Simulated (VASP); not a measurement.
Method: r2SCAN+rVV10, VASP's PBE PAW potentials (set 64) (plane waves; VASP).

VASP ran on this input.

### INCAR
```
SYSTEM=Li2S
PREC=Accurate; ENCUT=520; LREAL=.FALSE.
LASPH=.TRUE.
EDIFF=1E-6; NELM=100; ALGO=Normal
LMIXTAU=.TRUE.
ISMEAR=0; SIGMA=0.05
METAGGA=R2SCAN; LUSE_VDW=.TRUE.; BPARAM=11.95
CPARAM=0.0093
IBRION=2; NSW=60; ISIF=3
EDIFFG=-0.02
LWAVE=.FALSE.; LCHARG=.FALSE.
```

### KPOINTS
```
Automatic
0
Gamma
6 6 6
0 0 0
```

File POSCAR:
```
Li2S
1
    0.0000000000     2.8272200709     2.8272200709
    2.8272200709     0.0000000000     2.8272200709
    2.8272200709     2.8272200709     0.0000000000
Li S
2 1
Direct
  0.2500000000   0.2500000000   0.2500000000
  0.7500000000   0.7500000000   0.7500000000
  0.0000000000   0.0000000000   0.0000000000
```

POTCAR, in this order: Li_sv S (PBE.64 set). Program: vasp_std.

The resulting files:

OSZICAR:
```
       N       E                     dE             d eps       ncg     rms          rms(c)
DAV:   1     0.353519971697E+02    0.35352E+02   -0.58080E+03   320   0.120E+03
DAV:   2    -0.130028859813E+02   -0.48355E+02   -0.46894E+02   406   0.209E+02
DAV:   3    -0.187837451864E+02   -0.57809E+01   -0.57615E+01   532   0.608E+01
DAV:   4    -0.191017504955E+02   -0.31801E+00   -0.31775E+00   506   0.146E+01
DAV:   5    -0.191070279676E+02   -0.52775E-02   -0.52767E-02   496   0.185E+00    0.409E+00
DAV:   6    -0.169743912386E+02    0.21326E+01   -0.80144E-01   478   0.732E+00    0.422E+00
DAV:   7    -0.168510531222E+02    0.12334E+00   -0.28829E-01   342   0.601E+00    0.148E+00
DAV:   8    -0.178010581400E+02   -0.95001E+00   -0.44934E-01   360   0.559E+00    0.112E+00
DAV:   9    -0.170031531486E+02    0.79790E+00   -0.17726E-01   334   0.495E+00    0.675E-01
DAV:  10    -0.167588669053E+02    0.24429E+00   -0.14029E-01   378   0.494E+00    0.185E-01
DAV:  11    -0.167625729750E+02   -0.37061E-02   -0.26771E-03   474   0.657E-01    0.198E-01
DAV:  12    -0.170459104457E+02   -0.28334E+00   -0.10433E-01   324   0.477E+00    0.220E-01
DAV:  13    -0.170377939367E+02    0.81165E-02   -0.12451E-02   324   0.145E+00    0.177E-01
DAV:  14    -0.170354639525E+02    0.23300E-02   -0.21141E-03   324   0.681E-01    0.111E-01
DAV:  15    -0.170523637243E+02   -0.16900E-01   -0.38596E-03   324   0.817E-01    0.111E-01
DAV:  16    -0.170587822347E+02   -0.64185E-02   -0.22887E-03   324   0.634E-01    0.112E-01
DAV:  17    -0.170589298022E+02   -0.14757E-03   -0.25050E-05   486   0.583E-02    0.112E-01
DAV:  18    -0.170589965746E+02   -0.66772E-04   -0.39523E-05   340   0.628E-02    0.916E-02
DAV:  19    -0.170590273409E+02   -0.30766E-04   -0.12391E-05   380   0.364E-02    0.812E-02
DAV:  20    -0.170590508691E+02   -0.23528E-04   -0.40520E-06   358   0.189E-02    0.831E-02
DAV:  21    -0.170590859819E+02   -0.35113E-04   -0.23379E-06   332   0.215E-02    0.785E-02
DAV:  22    -0.170590994621E+02   -0.13480E-04   -0.53018E-06   326   0.306E-02    0.732E-02
DAV:  23    -0.170591241983E+02   -0.24736E-04   -0.84608E-06   328   0.341E-02    0.631E-02
DAV:  24    -0.170591289907E+02   -0.47924E-05   -0.93807E-06   336   0.303E-02    0.471E-02
DAV:  25    -0.170591435732E+02   -0.14582E-04   -0.92755E-06   380   0.286E-02    0.301E-02
DAV:  26    -0.170591500323E+02   -0.64591E-05   -0.61645E-06   326   0.293E-02    0.151E-02
DAV:  27    -0.170591545282E+02   -0.44959E-05   -0.31179E-06   336   0.155E-02    0.794E-03
DAV:  28    -0.170591551344E+02   -0.60617E-06   -0.69272E-07   236   0.121E-02
   1 F= -.17059155E+02 E0= -.17059155E+02  d E =-.170592E+02
       N       E                     dE             d eps       ncg     rms          rms(c)
DAV:   1    -0.170599087420E+02   -0.75421E-03   -0.10321E-02   322   0.769E-01    0.178E-01
DAV:   2    -0.170594798739E+02    0.42887E-03   -0.15939E-03   430   0.323E-01    0.910E-02
DAV:   3    -0.170593431058E+02    0.13677E-03   -0.38174E-04   334   0.171E-01    0.439E-02
DAV:   4    -0.170592877163E+02    0.55389E-04   -0.24221E-04   324   0.236E-01    0.308E-02
DAV:   5    -0.170573082008E+02    0.19795E-02   -0.12818E-03   322   0.546E-01    0.152E-02
DAV:   6    -0.170594014409E+02   -0.20932E-02   -0.58237E-04   322   0.353E-01    0.803E-03
DAV:   7    -0.170594353311E+02   -0.33890E-04   -0.26314E-05   364   0.753E-02    0.320E-03
DAV:   8    -0.170594356114E+02   -0.28034E-06   -0.66381E-07   314   0.909E-03
   2 F= -.17059436E+02 E0= -.17059436E+02  d E =-.280477E-03
```

### OUTCAR
```
------------------------ aborting loop because EDIFF is reached ----------------------------------------
  FORCE on cell =-STRESS in cart. coord.  units (eV):
  Direction    XX          YY          ZZ          XY          YZ          ZX
  --------------------------------------------------------------------------------------
  Total        0.0411254      0.0411254      0.0411254      0.0000000      0.0000000     -0.0000000
  in kB        1.4517659      1.4517659      1.4517659      0.0000000      0.0000000     -0.0000000
  external PRESSURE =       1.4517659 kB  Pullay stress =       0.0000000 kB
  volume of cell :       45.39
      direct lattice vectors                 reciprocal lattice vectors
    -0.000000000  2.831161958  2.831161958    -0.176605933  0.176605933  0.176605933
     2.831161958 -0.000000000  2.831161958     0.176605933 -0.176605933  0.176605933
     2.831161958  2.831161958 -0.000000000     0.176605933  0.176605933 -0.176605933
 POSITION                                       TOTAL-FORCE (eV/Angst)
 -----------------------------------------------------------------------------------
      1.41558      1.41558      1.41558        -0.000000     -0.000000     -0.000000
      4.24674      4.24674      4.24674         0.000000      0.000000      0.000000
      2.83116     -0.00000      2.83116        -0.000000     -0.000000      0.000000
 -----------------------------------------------------------------------------------
    total drift:                                0.000000     -0.000000      0.000000
  FREE ENERGIE OF THE ION-ELECTRON SYSTEM (eV)
  ---------------------------------------------------
  free  energy   TOTEN  =       -17.0594356114 eV

  energy  without entropy=      -17.0594356114  energy(sigma->0) =      -17.05943561

 reached required accuracy - stopping structural energy minimisation
```
(Selected blocks of OUTCAR.)

File CONTCAR:
```
Li2S
   1.00000000000000
    -0.0000000000000000    2.8311619580095444    2.8311619580095444
     2.8311619580095444   -0.0000000000000000    2.8311619580095444
     2.8311619580095444    2.8311619580095444   -0.0000000000000000
  Li              S
     2     1
Direct
     0.2500000000000000    0.2500000000000000    0.2500000000000000
     0.7500000000000000    0.7500000000000000    0.7500000000000000
     0.0000000000000000    1.0000000000000000    0.0000000000000000
```

The compound is Li2S in the antifluorite structure. This run relaxes it. Symmetry was kept, so distortions that lower it aren't found.
